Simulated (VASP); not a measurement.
Calculation: PBE GGA, VASP's PBE PAW potentials (set 64) (plane waves; VASP 6.6.1).

The input files of a VASP run:

POSCAR:
```
CdI2
43.0670140
  0.0988987070   0.0000000000   0.0000000000
 -0.0494493535   0.0856487984   0.0000000000
  0.0000000000   0.0000000000   1.0000000000
Cd I
6 12
Cart
 -0.0000000494   0.0570992275   0.2500000000
  0.0494494030   0.0285495709   0.7500000000
  0.0000000000   0.0000000000   0.4167000000
  0.0000000000   0.0000000000   0.5833000000
  0.0000000000   0.0000000000   0.0834000000
  0.0000000000   0.0000000000   0.9166000000
  0.0494494030   0.0285495709   0.3771000000
 -0.0000000494   0.0570992275   0.6229000000
 -0.0000000494   0.0570992275   0.1231000000
  0.0494494030   0.0285495709   0.8769000000
 -0.0000000494   0.0570992275   0.9564000000
  0.0494494030   0.0285495709   0.0436000000
  0.0494494030   0.0285495709   0.5437000000
 -0.0000000494   0.0570992275   0.4563000000
 -0.0000000494   0.0570992275   0.7897000000
  0.0494494030   0.0285495709   0.2103000000
  0.0000000000   0.0000000000   0.7104000000
  0.0000000000   0.0000000000   0.2896000000
```

INCAR:
```
! general
SYSTEM =CdI2
PREC   =Accurate
ENCUT  =300
LREAL  =Auto
LASPH  =T
NBANDS =79

! electronic loop
EDIFF  =1E-6
NELM   =100
ALGO   =Normal
LMAXMIX=4

! smearing
ISMEAR =-1
SIGMA  =0.05

! functional
GGA    =PE

! ions
ISIF   =2

! output
LWAVE  =F
LCHARG =F
```

File KPOINTS:
```
Automatic mesh
0
Gamma
5 5 1
0 0 0
```

POTCAR, in this order: Cd I (PBE.64 set). Program: vasp_std.

Question: What will the output report for the number of irreducible k-points (NKPTS), largest plane-wave count, number of space-group operations, FFT grid (NGX, NGY, NGZ)?

Answer: 
The number of irreducible k-points (NKPTS) comes out as 5, the largest plane-wave count comes out as 8062 and the number of space-group operations comes out as 12. The FFT grid (NGX, NGY, NGZ) comes out as 24 × 24 × 250.

The structure comes from a computed database's CdI2 entry; how it stands against other phases isn't given here. The cell was not relaxed at this level. The run is one of a series of settings (NBANDS = 79 against the base run), some of them coarse on purpose.
